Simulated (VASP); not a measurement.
Here is the system:

```
CELL_PARAMETERS angstrom
      1.60500    -2.77994     0.00000
      1.60500     2.77994     0.00000
      0.00000     0.00000     5.21000
ATOMIC_POSITIONS crystal
  Mg 0.33333 0.66667 0.25000
  Mg 0.66667 0.33333 0.75000
```

Method: rev-vdW-DF2, VASP's PBE PAW potentials (set 64) (plane waves; VASP). Numerical set-up: 520 eV cut-off, 12×12×7 Γ-centred mesh, first-order Methfessel-Paxton smearing of 0.10 eV, potentials Mg.

Energy and stress use the plane-wave basis of the starting cell.

Question: The ions, cell shape and volume are relaxed. Which structure does the run end with?

Answer: 
```
CELL_PARAMETERS angstrom
      1.60017    -2.77158     0.00000
      1.60017     2.77158     0.00000
      0.00000     0.00000     5.09673
ATOMIC_POSITIONS crystal
  Mg 0.33333 0.66667 0.25000
  Mg 0.66667 0.33333 0.75000
```
Space group P6_3/mmc (194), at a tolerance of 0.03 Å.

Question: How do energy and volume change from the first to the last step?

Answer: The energy (σ→0) changes by -3.3 meV/atom and the volume by -2.8 %, in 8 ionic steps.

The compound is Mg in the hcp structure. This run relaxes it. Symmetry was kept, so distortions that lower it aren't found.
